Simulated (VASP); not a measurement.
A convergence study with VASP on SnO2 (rutile): a few settings are varied, all else stays as given below, so the limit is that of these other settings. The cell's lengths are 1 % over those of the tabulated start and one atom is moved, so it is off equilibrium.

```xyz
6
Lattice="4.7874 0.0000 0.0000 0.0000 4.7874 0.0000 0.0000 0.0000 3.2219" Properties=species:S:1:pos:R:3 pbc="T T T"
Sn     0.0000     0.0000     0.0000
Sn     2.3937     2.3937     1.6110
O      1.4697     1.4697     0.0000
O      3.8634     0.9240     1.6110
O      0.9240     3.8634     1.6110
O      3.3783     3.3177     0.0000
```

Level of theory: PBE GGA, VASP's PBE PAW potentials (set 64) (plane waves; VASP). The last row used: LREAL = Auto, 700 eV cut-off, 4×4×6 Γ-centred mesh, Gaussian smearing of 0.050 eV, potentials Sn_d O.

Unless said otherwise, spin-orbit coupling is left out, though it shifts the bands of the heavy elements here. Gaps are read on the run's mesh, which can miss a band edge.

```tsv
setting	E (eV/atom)	pressure (GPa)	largest force (eV/Å)	gap on the mesh (eV)	plane waves
ENCUT = 400, LREAL = .FALSE., PREC = Normal	-6.2248	-0.76	0.830	0.872	1371
ENCUT = 500, LREAL = .FALSE., PREC = Normal	-6.2106	4.45	0.842	0.869	1900
ENCUT = 600, LREAL = .FALSE., PREC = Normal	-6.2121	4.34	0.842	0.869	2482
ENCUT = 700, LREAL = .FALSE., PREC = Normal	-6.2143	4.30	0.842	0.871	3134
ENCUT = 400, LREAL = .FALSE., PREC = Accurate	-6.2233	-0.85	0.828	0.872	1371
ENCUT = 500, LREAL = .FALSE., PREC = Accurate	-6.2105	4.45	0.843	0.869	1900
ENCUT = 600, LREAL = .FALSE., PREC = Accurate	-6.2120	4.33	0.842	0.869	2482
ENCUT = 700, LREAL = .FALSE., PREC = Accurate	-6.2143	4.30	0.842	0.871	3134
ENCUT = 400, LREAL = Auto, PREC = Normal	-6.2246	-0.80	0.832	0.872	1371
ENCUT = 500, LREAL = Auto, PREC = Normal	-6.2130	4.51	0.824	0.869	1900
ENCUT = 600, LREAL = Auto, PREC = Normal	-6.2139	4.23	0.842	0.869	2482
ENCUT = 700, LREAL = Auto, PREC = Normal	-6.2144	4.38	0.834	0.871	3134
ENCUT = 400, LREAL = Auto, PREC = Accurate	-6.2231	-0.85	0.828	0.872	1371
ENCUT = 500, LREAL = Auto, PREC = Accurate	-6.2110	4.43	0.844	0.868	1900
ENCUT = 600, LREAL = Auto, PREC = Accurate	-6.2137	4.32	0.841	0.869	2482
ENCUT = 700, LREAL = Auto, PREC = Accurate	-6.2148	4.31	0.844	0.871	3134
```

Left out are rungs that failed or repeat a setting and relaxations that didn't move; long series are thinned to 24 rows.

The compound is SnO2 in the rutile structure. The cell was not relaxed at this level, it is distorted from the ideal structure.
